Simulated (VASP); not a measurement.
Data:

```
Cr
1.0
    2.85732     0.00000     0.00000
    0.00000     2.85732     0.00000
    0.00000     0.00000     2.85732
Cr
2
Direct
  0.00000   0.00000   0.00000
  0.50000   0.50000   0.50000
```
Starting moments (μB, in the order of the record's atoms Cr Cr): 1.0 -1.0.

These are PBE GGA, VASP's PBE PAW potentials (set 64) (plane waves; VASP) values and carry that method's errors. Numerical set-up: 480 eV cut-off, 12×12×12 Γ-centred mesh, first-order Methfessel-Paxton smearing of 0.10 eV, potentials Cr_pv.

Each row applies one change to this cell, which was relaxed at other settings and keeps the small stress of the first row; at a fixed cut-off the stress holds a Pulay part, so it need not integrate to ΔE exactly. Stress is in GPa, positive when the cell is compressed.

```
change                                    ΔE (meV/atom)    σxx     σyy     σzz  largest shear component, with its sign (GPa)  largest force (eV/Å)
----------------------------------------  -------------  -----  ------  ------  --------------------------------------------  --------------------
none                                                0.0   1.25    1.25    1.25                                          0.00                 0.000
biaxial strain of +2.0 % in the xy plane            8.7  -7.64   -7.64   -0.47                                          0.00                 0.000
uniaxial strain of +4.0 % along z                  17.9  -0.73   -0.73  -13.75                                          0.00                 0.000
uniaxial strain of +3.0 % along x                     ?      ?       ?       ?                                             ?                     ?
biaxial strain of +3.0 % in the xy plane              ?      ?       ?       ?                                             ?                     ?
uniaxial strain of -0.5 % along y                   1.0   1.60    3.50    1.60                                          0.00                 0.000
biaxial strain of +4.0 % in the yz plane           40.7  -1.19  -14.13  -14.13                                          0.00                 0.000
```

### Question
Complete the blanks.

### Answer

- biaxial strain of +3.0 % in the xy plane, ΔE (meV/atom): 22.2
- biaxial strain of +3.0 % in the xy plane, σxx: -11.16
- biaxial strain of +3.0 % in the xy plane, σyy: -11.16
- biaxial strain of +3.0 % in the xy plane, σzz: -0.94
- biaxial strain of +3.0 % in the xy plane, largest shear component, with its sign (GPa): 0.00
- biaxial strain of +3.0 % in the xy plane, largest force (eV/Å): 0.000
- uniaxial strain of +3.0 % along x, ΔE (meV/atom): 9.4
- uniaxial strain of +3.0 % along x, σxx: -10.47
- uniaxial strain of +3.0 % along x, σyy: -0.37
- uniaxial strain of +3.0 % along x, σzz: -0.37
- uniaxial strain of +3.0 % along x, largest shear component, with its sign (GPa): 0.00
- uniaxial strain of +3.0 % along x, largest force (eV/Å): 0.000

Failed runs are left out, and for metals the shear rows, which the mesh's noise covers.

The compound is Cr in the bcc, AFM order structure. The spin order is the one that the start imposed; others were not tried in this run.
